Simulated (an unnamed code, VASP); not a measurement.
# Ca (linear Ca chain) in two plane-wave programs

Wanted: the spread between two codes on one cell, functional and k mesh. The structure shown is the end of the unnamed-code relaxation below.

Main program and level: unnamed code; plane waves, with VASP 6.6.1 beside it; PBE.

## 1. The starting structure

The cell holds 1 atom: 1 Ca. Cell: a = 7.500 Å, b = 7.500 Å, c = 4.057 Å, α = 90.0°, β = 90.0°, γ = 90.0°. Vacuum lies along a and b. The structure's axis is c.

## 2. The unnamed code: relaxation, PBE

The unnamed code runs on its default PAW (the set named soft_2) files.

This run makes the geometry at which the two programs are then compared.

Contents of input.yaml:

```yaml
crystal:
  lattice:
    - [7.5, 0.0, 0.0]
    - [0.0, 7.5, 0.0]
    - [0.0, 0.0, 3.2736]
  atoms:
    - { symbol: Ca, position: [0.5, 0.5, 0.0], spin: 0.5 }
magnetization:
  spin_polarized: true
kpoints:
  mp_grid: { grid: [1, 1, 25] }
scf:
  occupations: { method: fermi_dirac, width: 0.05 }
hamiltonian:
  xc: pbe
relax:
  cell: { fix: [a, b, alpha, beta, gamma] }
  max_steps: 60
```

Started as:

```console
$ dft run input.yaml --threads 4 --pin off --max-ram 8192MiB --backend cpu --events-out ev --progress --plain --runs-dir out
```

Numbers of over 12 decimals in the logs are rounded to 6 here.

The log of the run:

```text
Engine: dft, aarch64-unknown-linux-gnu
Pseudopotentials: kind: paw
Pseudopotential: Ca, paw, valence charge 10, recommended cutoff 420 eV (normal), Ca.paw
Functional definition: PBE
  parameter kappa = 0.804
  parameter beta = 0.066725
  exchange = pbe_x(kappa = kappa, mu = beta*pi^2/3)
  correlation = pbe_c(beta = beta)
Crystal: 1 atoms, lattice volume = 184.140 Å³
Basis set: ecut = 420 eV, 3643 PW (Γ), exchange–correlation on 108×108×48 points (8 copies of the dense FFT grid, shifted against one another)
Bands: 10, of which v1, the nominal top of the filled ones, is band 5 counted from 1 (4 counted from 0)
Symmetry: 16 space group operations
Space group: P4/mmm (ITA 123), of the structure as read, at distance tolerance 5.7e-5 Å
Magnetic group: BNS 123.339 (UNI 999), of the structure as read, at distance tolerance 5.7e-5 Å
k-points: 13 of 25
Non-local potential: Ca, projectors of the file, l = 0: 3, l = 1: 2, l = 2: 2
PAW form: soft (Blöchl's): semilocal exchange-correlation on the pseudo side does not see the compensation charge
PAW one-centre angular grid: Ca, 110 points (default); XC on 64 Gauss nodes
Initial density: superposition of atomic densities (neutral atoms: chi_scale 0, normalization atom)
Starting moments: Σ|m| = 0.5 μB on 1 of 1 site
Initial wavefunctions: pseudopotential atomic-orbital guess
Functional: x = pbe(κ = 0.804, μ = 0.219515), c = pbe(β = 0.066725)
SCF iter   1: F=—  HF=-1815.356767 eV  |F-HF|=—  |Δ(HF+E_count)|=         —  Δρ=9.14e-3 (↑6.98e-3 ↓9.14e-3)  dr2=7.40e-1  dr2_m=5.55e-2  M=0.466 μB ∫|m|=0.466 μB  β_m=0.30  ethr=3.10e-3  ⟨swp⟩=7.6  Hψ=2242  notcnv=0
preconditioner: auto → LDOS  [metal: Δε(μ)=0.057 eV  Ē_g=2.192 eV  σ=0.050 eV  W_gap=0.27  n_scr=12 (ndim 8)  ℏωp=3.9 eV  f_vac=0.443  D(μ)=3.62/eV (n_scr^D=20)]
spin=Collinear: LDOS preconditioning applied to the charge; magnetization (m = ρ↑ − ρ↓) channel mixes plain (no charge-response kernel on spin).
SCF iter   2: F=—  HF=-1815.308576 eV  |F-HF|=—  |Δ(HF+E_count)|=   4.82e-2  Δρ=7.18e-3 (↑5.51e-3 ↓7.18e-3)  dr2=5.62e-1  dr2_m=2.96e-2  M=0.466 μB ∫|m|=0.466 μB  β_m=0.30  ethr=3.10e-3  ⟨swp⟩=1.6  Hψ=496  notcnv=0
SCF iter   3: F=—  HF=-1815.118107 eV  |F-HF|=—  |Δ(HF+E_count)|=   1.90e-1  Δρ=5.11e-3 (↑5.11e-3 ↓4.51e-3)  dr2=5.84e-2  dr2_m=2.38e-2  M=0.378 μB ∫|m|=0.378 μB  β_m=0.30  ethr=3.10e-3  ⟨swp⟩=3.7  Hψ=544  notcnv=0
SCF iter   4: F=—  HF=-1815.189151 eV  |F-HF|=—  |Δ(HF+E_count)|=   7.10e-2  Δρ=3.07e-3 (↑2.49e-3 ↓3.07e-3)  dr2=4.09e-2  dr2_m=1.02e-2  M=0.433 μB ∫|m|=0.433 μB  β_m=0.30  ethr=5.84e-4  ⟨swp⟩=2.6  Hψ=490  notcnv=0
SCF iter   5: F=—  HF=-1815.194411 eV  |F-HF|=—  |Δ(HF+E_count)|=   5.26e-3  Δρ=2.12e-3 (↑1.93e-3 ↓2.12e-3)  dr2=1.04e-3  dr2_m=6.65e-3  M=0.388 μB ∫|m|=0.388 μB  β_m=0.30  ethr=4.09e-4  ⟨swp⟩=2.7  Hψ=451  notcnv=0
SCF iter   6: F=—  HF=-1815.198157 eV  |F-HF|=—  |Δ(HF+E_count)|=   3.75e-3  Δρ=1.53e-3 (↑1.35e-3 ↓1.53e-3)  dr2=7.61e-4  dr2_m=3.36e-3  M=0.393 μB ∫|m|=0.393 μB  β_m=1.00  ethr=1.04e-5  ⟨swp⟩=2.0  Hψ=328  notcnv=0
SCF iter   7: F=—  HF=-1815.202460 eV  |F-HF|=—  |Δ(HF+E_count)|=   4.30e-3  Δρ=2.78e-4 (↑2.78e-4 ↓2.20e-4)  dr2=1.76e-4  dr2_m=3.77e-5  M=0.401 μB ∫|m|=0.401 μB  β_m=1.00  ethr=7.61e-6  ⟨swp⟩=2.8  Hψ=519  notcnv=0
SCF iter   8: F=—  HF=-1815.202935 eV  |F-HF|=—  |Δ(HF+E_count)|=   4.75e-4  Δρ=1.92e-4 (↑1.92e-4 ↓1.62e-4)  dr2=1.34e-4  dr2_m=1.04e-5  M=0.405 μB ∫|m|=0.407 μB  β_m=1.00  ethr=1.76e-6  ⟨swp⟩=2.5  Hψ=353  notcnv=0
SCF iter   9: F=—  HF=-1815.203202 eV  |F-HF|=—  |Δ(HF+E_count)|=   2.67e-4  Δρ=1.06e-4 (↑8.71e-5 ↓1.06e-4)  dr2=7.72e-5  dr2_m=3.55e-6  M=0.407 μB ∫|m|=0.410 μB  β_m=1.00  ethr=1.34e-6  ⟨swp⟩=2.8  Hψ=401  notcnv=0
SCF iter  10: F=—  HF=-1815.203259 eV  |F-HF|=—  |Δ(HF+E_count)|=   5.67e-5  Δρ=1.18e-4 (↑1.18e-4 ↓5.52e-5)  dr2=6.33e-5  dr2_m=4.20e-6  M=0.412 μB ∫|m|=0.416 μB  β_m=1.00  ethr=7.72e-7  ⟨swp⟩=2.5  Hψ=357  notcnv=0
SCF iter  11: F=—  HF=-1815.203311 eV  |F-HF|=—  |Δ(HF+E_count)|=   5.24e-5  Δρ=7.46e-5 (↑7.46e-5 ↓2.77e-5)  dr2=3.44e-5  dr2_m=1.48e-6  M=0.415 μB ∫|m|=0.419 μB  β_m=1.00  ethr=6.33e-7  ⟨swp⟩=2.0  Hψ=293  notcnv=0
SCF iter  12: F=—  HF=-1815.203326 eV  |F-HF|=—  |Δ(HF+E_count)|=   1.49e-5  Δρ=3.55e-5 (↑3.55e-5 ↓1.03e-5)  dr2=2.87e-6  dr2_m=5.24e-7  M=0.415 μB ∫|m|=0.420 μB  β_m=0.30  ethr=3.44e-7  ⟨swp⟩=2.0  Hψ=313  notcnv=0
Mixer restart at iter 12: flushing history
spin-set hold released at iteration 12 (site moments contracting): the magnetisation degrees of freedom join the quasi-Newton model from the next iteration; the mixer history was flushed
SCF iter  13: F=—  HF=-1815.203331 eV  |F-HF|=—  |Δ(HF+E_count)|=   4.81e-6  Δρ=3.32e-5 (↑3.32e-5 ↓8.81e-6)  dr2=2.69e-6  dr2_m=4.64e-7  M=0.415 μB ∫|m|=0.421 μB  β_m=0.65  ethr=2.87e-8  ⟨swp⟩=1.4  Hψ=273  notcnv=0
[...]
iter 8 did not close the SCF: its close was put off for a magnetic moment that had not settled (scf_convergence_deferred on its scf_iter line)
SCF iter   8: F=-1815.504074 eV  HF=-1815.504074 eV  |F-HF|=4.25e-10  |Δ(HF+E_count)|=   3.77e-9  Δρ=1.72e-7 (↑1.72e-7 ↓1.33e-7)  dr2=1.31e-11  dr2_m=4.84e-11  M=0.000 μB ∫|m|=0.000 μB  β_m=0.97  ethr=1.00e-12  ⟨swp⟩=1.0  Hψ=828  notcnv=0
SCF iter   9: F=-1815.504074 eV  HF=-1815.504074 eV  |F-HF|=6.55e-11  |Δ(HF+E_count)|=   4.87e-9  Δρ=6.08e-8 (↑6.08e-8 ↓5.49e-8)  dr2=1.90e-11  dr2_m=5.66e-12  M=0.000 μB ∫|m|=0.000 μB  ethr=1.00e-12  ⟨swp⟩=1.0  Hψ=941  notcnv=0
the starting moments were not kept: the SCF closed with an absolute magnetisation of 1.4e-4 μB, where they sum to 0.5 μB in size (1 site). That is at most 0.1 of that sum. Measured as dr2_m measures the in/out step, that magnetisation stands 8.9e-10 eV from none, at or under the dr2_threshold of 2.0e-8 eV: it is no larger than a step whose dr2_m would equal this threshold.
SCF 8 converged in 9 iterations: F = -1815.504074 eV  dr2 = 1.90e-11
relax step   8: F+E_penalty+E_count = -1815.50407379 eV  Δ(F+E_penalty+E_count) = -6.809e-4 eV  max|allowed force component| = 0.000e0 eV/Å  Δτ_max = 0.0000 Å  P = -0.372 GPa  Ω = 227.561 Å³  energy of the carried Pulay correction = -1.721e-5 eV  fix = [a, b, alpha, beta, gamma]  reactions: a -0.569, b -0.569 GPa  (9 SCF iters, dr2 threshold 2.01e-8 eV, accepted)
[...]
relax step   9: F+E_penalty+E_count = -1815.50411640 eV  Δ(F+E_penalty+E_count) = -4.261e-5 eV  max|allowed force component| = 0.000e0 eV/Å  Δτ_max = 0.0000 Å  P = -0.378 GPa  Ω = 228.226 Å³  energy of the carried Pulay correction = -2.285e-5 eV  fix = [a, b, alpha, beta, gamma]  reactions: a -0.568, b -0.568 GPa  (8 SCF iters, accepted)
[...]
relax step  10: F+E_penalty+E_count = -1815.50413868 eV  Δ(F+E_penalty+E_count) = -2.227e-5 eV  max|allowed force component| = 0.000e0 eV/Å  Δτ_max = 0.0000 Å  P = -0.378 GPa  Ω = 228.226 Å³  fix = [a, b, alpha, beta, gamma]  reactions: a -0.568, b -0.568 GPa  stress off target by 1.03e-3 GPa on what of the cell is left free  SCF on the basis re-selected at this cell (its energy is not comparable with the rows above)  (6 SCF iters)
basis re-selected at this cell: Δ(F+E_penalty+E_count) = -2.227e-5 eV, ΔP = +0.000 GPa vs the last step (what re-selecting the basis moved, of the pressure what is left beyond the Pulay correction that the steps carried, after the strain that the cell walked since its last selection, with what the two solves' SCF thresholds leave and, on support functions, any second-order correction that the steps lacked; it is no measure of the basis error at this ecutwfc). The dense FFT grid was sized anew with the basis: this SCF ran on 54×54×30 points, the steps before it on 54×54×27, so part of this shift can come from that change (see relax.cell in the input reference). [rest of the remark cut]
SCF converged after 6 iterations
Magnetization: 0.0000 μB (5.0000 up, 5.0000 down)
Absolute magnetization: 0.0001 μB (∫|ρ↑−ρ↓|, with the PAW one-centre terms)
Spin contamination: 0.0000 ħ² per cell (⟨S²⟩ above its minimum at these occupations)
Per-site moments (μB) at R_I (Å): [(4.595415133159921e-6, 1.673655)]
Free energy (F): -1815.504139 eV
Harris-Foulkes:  -1815.504139 eV  (|F-HF|=4.30e-11)
Internal energy: -1815.497132 eV  (E = F + TS)
E sigma→0 (E₀):  -1815.500635 eV
Entropy (-TS):   -0.007007 eV (-7.007 meV/atom)
Fermi energy:    -0.869392 eV
--- Per-component energies (eV) ---
  E_band       = -251.570788
  E_kinetic    = 270.858535
  E_local      = -1385.002662  (includes V_loc(G=0)·N_el)
  E_nonlocal   = 63.558396
  E_hartree    = 514.615389
  E_xc         = -133.286269
  E_vxc        = -165.884814  (∫ρ·V_xc dr)
  E_paw        = -858.036532  (= ΣΔE_a)
  E_vpaw       = -64.331032  (= ΣTr[D̂ρ^β])
  E_aug_tail   = -0.000006  (compensation charges beyond the density's cutoff)
  E_ewald      = -288.203983
  E_smearing   = -0.007007  (= −TS)
  E_closure    = -0.000000  (closes the sum)
  Σ components = -1815.504139   (vs F -1815.504139, Δ=0.00e0)
--- Forces (eV/Å), atoms counted from 1 ---
  atom   1  Ca     0.00000000     0.00000000     0.00000000
  max |Σ_I F_I| component: 3.16e-29 eV/Å
--- Stress (GPa, compression-positive) ---
       -0.568029       0.000000       0.000000
        0.000000      -0.568029       0.000000
        0.000000       0.000000       0.001028
  P = ⅓ Tr σ = -0.3783 GPa (-3.783 kbar)
--- Relaxed structure (8 steps of the walk, 8 accepted, 2 SCFs on fresh bases) ---
  F+E_penalty+E_count = -1815.50413868 eV   max|allowed force component| = 0.000e0 eV/Å   (the final SCF, on the basis selected at the relaxed cell)
  cell:  # Å, volume = 228.2256 Å³
    - [7.5, 0.0, 0.0]
    - [0.0, 7.5, 0.0]
    - [0.0, 0.0, 4.057345]
  atoms:
    - { symbol: Ca, position: [0.5, 0.5, 0.0] }
```

The job ended after 13 s (4 threads of Arm Neoverse V2, shared host).

## 3. VASP: single point, PBE

The same cell, functional, mesh and smearing now go to VASP, with its own data sets.

Lines of VASP's logs that name or quote its potential files are left out.

Contents of INCAR:

```
SYSTEM = Ca
PREC = Accurate
ENCUT = 500
EDIFF = 1E-06
NELM = 200
ISMEAR = -1
SIGMA = 0.05
LREAL = .FALSE.
ALGO = Normal
GGA = PE
NBANDS = 11
ISPIN = 2
MAGMOM = 0
LORBIT = 11
LWAVE = .FALSE.
LCHARG = .FALSE.
ISIF = 2
LASPH = .TRUE.
GGA_COMPAT = .FALSE.
```

Contents of POSCAR:

```
Ca
1.0
    7.5000000000      0.0000000000      0.0000000000
    0.0000000000      7.5000000000      0.0000000000
    0.0000000000      0.0000000000      4.0573446377
Ca
1
Direct
    0.5000000000      0.5000000000      0.0000000000
```

Contents of KPOINTS:

```
Automatic mesh
0
Gamma
1 1 25
0 0 0
```

Potentials, in the order of the species: Ca_sv (PBE family, release 64).

Started as:

```console
$ mpirun -np 1 vasp_std
```

The log of the run:

```text
[banner, memory and clock lines left out]
running    1 mpi-ranks, on    1 nodes
 distrk:  each k-point on    1 cores,    1 groups
 distr:  one band on    1 cores,    1 groups

 POSCAR found type information on POSCAR Ca
 POSCAR found :  1 types and       1 ions
 LDA part: xc-table for (Slater+PW92), standard interpolation
 POSCAR, INCAR and KPOINTS ok, starting setup
 FFT: planning ... GRIDC
 FFT: planning ... GRID_SOFT
 FFT: planning ... GRID
 WAVECAR not read
 entering main loop
       N       E                     dE             d eps       ncg     rms          rms(c)
DAV:   1     0.372714644382E+02    0.37271E+02   -0.48057E+03   796   0.603E+02
DAV:   2     0.269859530270E+01   -0.34573E+02   -0.34474E+02   661   0.142E+02
DAV:   3    -0.461249947069E+00   -0.31598E+01   -0.31413E+01  1117   0.263E+01
DAV:   4    -0.578012829288E+00   -0.11676E+00   -0.11616E+00   752   0.568E+00
DAV:   5    -0.586430674853E+00   -0.84178E-02   -0.83977E-02  1082   0.901E-01    0.127E+00
DAV:   6    -0.578130249639E+00    0.83004E-02   -0.19279E-02   896   0.717E-01    0.756E-01
DAV:   7    -0.576638651868E+00    0.14916E-02   -0.46015E-02   850   0.975E-01    0.763E-02
DAV:   8    -0.577184100516E+00   -0.54545E-03   -0.14028E-03   932   0.257E-01    0.395E-02
DAV:   9    -0.577529110581E+00   -0.34501E-03   -0.51345E-04   857   0.102E-01    0.256E-02
DAV:  10    -0.577582913607E+00   -0.53803E-04   -0.99451E-05   756   0.579E-02    0.887E-03
DAV:  11    -0.577601602787E+00   -0.18689E-04   -0.42291E-05   696   0.289E-02    0.542E-03
DAV:  12    -0.577603969541E+00   -0.23668E-05   -0.12497E-05   783   0.253E-02    0.353E-03
DAV:  13    -0.577608229396E+00   -0.42599E-05   -0.14034E-05   608   0.196E-02    0.766E-04
DAV:  14    -0.577607757331E+00    0.47206E-06   -0.85825E-06   605   0.175E-02
   1 F= -.57760776E+00 E0= -.57414455E+00  d E =-.692641E-02  mag=     0.0000
```

From OUTCAR (step 3):

```text
ion  position               nearest neighbor table
   1  0.500  0.500  0.000-

  LATTYP: Found a simple tetragonal cell.
 ALAT       =     7.5000000000
 C/A-ratio  =     0.5409792850

 Subroutine GETGRP returns: Found 16 space group operations
 (whereof 16 operations were pure point group operations)

The static configuration has the point symmetry D_4h.

 Found     13 irreducible k-points:

   k-points           NKPTS =     13   k-points in BZ     NKDIM =     13   number of bands    NBANDS=     11

   dimension x,y,z NGX =    56 NGY =   56 NGZ =   30
   dimension x,y,z NGXF=   112 NGYF=  112 NGZF=   60

   ENCUT  =  500.0 eV  36.75 Ry    6.06 a.u.  13.67 13.67  7.40*2*pi/ulx,y,z

   NELECT =      10.0000    total number of electrons

 k-points in reciprocal lattice and weights: Automatic mesh
   0.00000000  0.00000000  0.00000000       0.040
   0.00000000  0.00000000  0.04000000       0.080
   0.00000000  0.00000000  0.08000000       0.080
   0.00000000  0.00000000  0.12000000       0.080
   0.00000000  0.00000000  0.16000000       0.080
   0.00000000  0.00000000  0.20000000       0.080
   0.00000000  0.00000000  0.24000000       0.080
   0.00000000  0.00000000  0.28000000       0.080
   0.00000000  0.00000000  0.32000000       0.080
   0.00000000  0.00000000  0.36000000       0.080
   0.00000000  0.00000000  0.40000000       0.080
   0.00000000  0.00000000  0.44000000       0.080
   0.00000000  0.00000000  0.48000000       0.080

 average (electrostatic) potential at core
       1 -54.7009

 E-fermi :  -1.4230

 spin component 1
 k-point     1 :       0.0000    0.0000    0.0000
  band No.  band energies     occupation
      1     -45.7215      1.00000
      2     -26.6959      1.00000
      3     -26.6959      1.00000
      4     -26.5338      1.00000
      5      -3.7270      1.00000
      6      -1.2403      0.02524
      7      -0.9489      0.00008
      8      -0.7537      0.00000
      9      -0.4646      0.00000
     10      -0.4646      0.00000
    ...

 k-point     2 :       0.0000    0.0000    0.0400
  band No.  band energies     occupation
      1     -45.7215      1.00000
      2     -26.6959      1.00000
      3     -26.6959      1.00000
      4     -26.5345      1.00000
      5      -3.7088      1.00000
      6      -1.2302      0.02070
      7      -0.9432      0.00007
      8      -0.7500      0.00000
      9      -0.4919      0.00000
     10      -0.4919      0.00000
    ...

 k-point     3 :       0.0000    0.0000    0.0800
  band No.  band energies     occupation
      1     -45.7214      1.00000
      2     -26.6957      1.00000
      3     -26.6957      1.00000
      4     -26.5364      1.00000
      5      -3.6547      1.00000
      6      -1.2003      0.01149
      7      -0.9265      0.00005
      8      -0.7388      0.00000
      9      -0.5575      0.00000
     10      -0.5575      0.00000
    ...

 k-point     4 :       0.0000    0.0000    0.1200
  band No.  band energies     occupation
      1     -45.7212      1.00000
      2     -26.6954      1.00000
      3     -26.6954      1.00000
      4     -26.5396      1.00000
      5      -3.5650      1.00000
      6      -1.1523      0.00443
      7      -0.8996      0.00003
      8      -0.7208      0.00000
      9      -0.6393      0.00000
     10      -0.6393      0.00000
    ...

 k-point     5 :       0.0000    0.0000    0.1600
  band No.  band energies     occupation
      1     -45.7210      1.00000
      2     -26.6951      1.00000
      3     -26.6951      1.00000
      4     -26.5437      1.00000
      5      -3.4409      1.00000
      6      -1.0894      0.00126
      7      -0.8638      0.00001
      8      -0.7253      0.00000
      9      -0.7253      0.00000
     10      -0.6970      0.00000
    ...

 k-point     6 :       0.0000    0.0000    0.2000
  band No.  band energies     occupation
      1     -45.7207      1.00000
      2     -26.6946      1.00000
      3     -26.6946      1.00000
      4     -26.5485      1.00000
      5      -3.2838      1.00000
      6      -1.0165      0.00029
      7      -0.8213      0.00001
      8      -0.8097      0.00000
      9      -0.8097      0.00000
     10      -0.6687      0.00000
    ...

  Total       -0.8169752     -0.8169752      0.0052372      0.0000000      0.0000000     -0.0000000
  in kB       -5.7352856     -5.7352856      0.0367658      0.0000000      0.0000000     -0.0000000
  external PRESSURE =      -3.8112685 kB  Pullay stress =       0.0000000 kB

  energy-cutoff  :      500.00
  volume of cell :      228.23
      direct lattice vectors                 reciprocal lattice vectors
     7.500000000  0.000000000  0.000000000     0.133333333  0.000000000  0.000000000
     0.000000000  7.500000000  0.000000000     0.000000000  0.133333333  0.000000000
     0.000000000  0.000000000  4.057344638     0.000000000  0.000000000  0.246466615

 POSITION                                       TOTAL-FORCE (eV/Angst)
 -----------------------------------------------------------------------------------
      3.75000      3.75000      0.00000         0.000000      0.000000      0.000000
 -----------------------------------------------------------------------------------
    total drift:                                0.000000      0.000000      0.000000

  FREE ENERGIE OF THE ION-ELECTRON SYSTEM (eV)
  ---------------------------------------------------
  free  energy   TOTEN  =        -0.5776077573 eV

  energy  without entropy=       -0.5706813437  energy(sigma->0) =       -0.57414455

 total charge
# of ion       s       p       d       tot
------------------------------------------
    1        2.137   5.808   0.036   7.981

 magnetization (x)
# of ion       s       p       d       tot
------------------------------------------
    1       -0.000  -0.000  -0.000  -0.000

[... 5 further parts left out ...]
```

## 4. Differences

Known differences besides the potentials themselves: the cutoff is 420 eV in the unnamed code and 500 eV in VASP; the unnamed code's pressure holds a Pulay correction, VASP's none. Total energies have different zeros and are not compared.

Both answers:

| quantity | unnamed code | VASP | difference |
| --- | --- | --- | --- |
| pressure (GPa) | -0.38 | -0.38 | 0.00 |

## 5. What came out

| Item | Value |
| --- | --- |
| difference in pressure (single point, PBE) | 0.0028 GPa |

**Reading.** The difference in pressure is 0.0028 GPa (single point, PBE), within the 1 GPa picked in this series as the mark of a large difference. How closely two codes agree says nothing of how well the functional describes the real material.

[Lines on the potential files, build, host, timing and source positions are cut from VASP's logs without a mark.]

[Logs are printed without paths, hosts, clocks, repeated set-up lines and the standing remarks that a program may print on its own settings, such as how far it seeks lower states.]

[Hosts, paths, dates, database ids (printed as entryN), source tags and the programs' standing remarks are cut or masked in the printed files.]

[VASP runs that did not converge can be left out without a line of their own.]
